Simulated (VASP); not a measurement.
These are PBE GGA, VASP's PBE PAW potentials (set 64) (plane waves; VASP) values and carry that method's errors.

VASP ran on this input.

### INCAR
```
ALGO = Normal
EDIFF = 1E-6
ENCUT = 300
GGA = PE
ISIF = 2
ISMEAR = -1
LASPH = .TRUE.
LCHARG = .FALSE.
LREAL = .FALSE.
LWAVE = .FALSE.
NELM = 100
PREC = Accurate
SIGMA = 0.02
SYSTEM = Cl2
```

File POSCAR:
```
Cl2
3.8585250
  0.8459722303  -0.5332270751   0.0000000000
  0.8459722303   0.5332270751   0.0000000000
  0.0000000000   0.0000000000   2.1776196863
Cl
4
direct
  0.8963700000   0.1092450000   0.6104940000
  0.1175490000   0.8829280000   0.3949230000
  0.6072250000   0.3915480000   0.1036250000
  0.3788550000   0.6162790000   0.8909580000
```

File KPOINTS:
```
Automatic mesh
0
gamma
9 9 4
0 0 0
```

POTCAR, in this order: Cl (PBE.64 set). Program: vasp_std.

Output of the run:

OSZICAR:
```
       N       E                     dE             d eps       ncg     rms          rms(c)
DAV:   1     0.162855325750E+03    0.16286E+03   -0.95569E+03  5876   0.858E+02
DAV:   2     0.240593969180E+01   -0.16045E+03   -0.15816E+03  8492   0.212E+02
DAV:   3    -0.765703117956E+01   -0.10063E+02   -0.10037E+02  6950   0.652E+01
DAV:   4    -0.777816396197E+01   -0.12113E+00   -0.12107E+00  7386   0.828E+00
DAV:   5    -0.777991003299E+01   -0.17461E-02   -0.17459E-02  6916   0.950E-01    0.157E+01
DAV:   6    -0.742950312294E+01    0.35041E+00   -0.25333E-01  6394   0.336E+00    0.103E+01
DAV:   7    -0.732378903897E+01    0.10571E+00   -0.56321E-01  6298   0.485E+00    0.876E-01
DAV:   8    -0.731070661915E+01    0.13082E-01   -0.69498E-02  6130   0.186E+00    0.404E-01
DAV:   9    -0.731086335679E+01   -0.15674E-03   -0.17426E-03  7544   0.288E-01    0.863E-02
DAV:  10    -0.731096265669E+01   -0.99300E-04   -0.15147E-04  7434   0.875E-02    0.585E-02
DAV:  11    -0.731096904730E+01   -0.63906E-05   -0.36388E-05  6346   0.402E-02    0.836E-03
DAV:  12    -0.731097052055E+01   -0.14732E-05   -0.45990E-06  6468   0.154E-02    0.416E-03
DAV:  13    -0.731097111684E+01   -0.59630E-06   -0.53067E-07  3402   0.577E-03
   1 F= -.73109711E+01 E0= -.73109711E+01  d E =-.411977E-11
```

### OUTCAR
```
------------------------ aborting loop because EDIFF is reached ----------------------------------------
  FORCE on cell =-STRESS in cart. coord.  units (eV):
  Direction    XX          YY          ZZ          XY          YZ          ZX
  --------------------------------------------------------------------------------------
  Total        0.4572913      0.1047367     -0.4529622     -0.0018871     -0.2179365     -0.0073351
  in kB        6.4917114      1.4868431     -6.4302564     -0.0267889     -3.0938281     -0.1041285
  external PRESSURE =       0.5160994 kB  Pullay stress =       0.0000000 kB
  volume of cell :      112.86
      direct lattice vectors                 reciprocal lattice vectors
     3.264205000 -2.057470000  0.000000000     0.153176654 -0.243016909  0.000000000
     3.264205000  2.057470000  0.000000000     0.153176654  0.243016909  0.000000000
     0.000000000  0.000000000  8.402400000     0.000000000  0.000000000  0.119013615
 POSITION                                       TOTAL-FORCE (eV/Angst)
 -----------------------------------------------------------------------------------
      3.28253     -1.61949      5.12961        -0.012990     -0.094350     -0.263751
      3.26576      1.57474      3.31830         0.007847      0.097038      0.220221
      3.26020     -0.44375      0.87070        -0.005187      0.006318      0.020623
      3.24832      0.48849      7.48619         0.010330     -0.009007      0.022906
 -----------------------------------------------------------------------------------
    total drift:                                0.000147      0.000068      0.000965
  FREE ENERGIE OF THE ION-ELECTRON SYSTEM (eV)
  ---------------------------------------------------
  free  energy   TOTEN  =        -7.3109711168 eV

  energy  without entropy=       -7.3109711168  energy(sigma->0) =       -7.31097112
```
(Selected blocks of OUTCAR.)

At this cut-off the stress carries a Pulay error, which pulls relaxed volumes low.

The structure comes from a computed database's Cl2 entry; how it stands against other phases isn't given here. The cell was not relaxed at this level, atoms are displaced from their ideal sites.
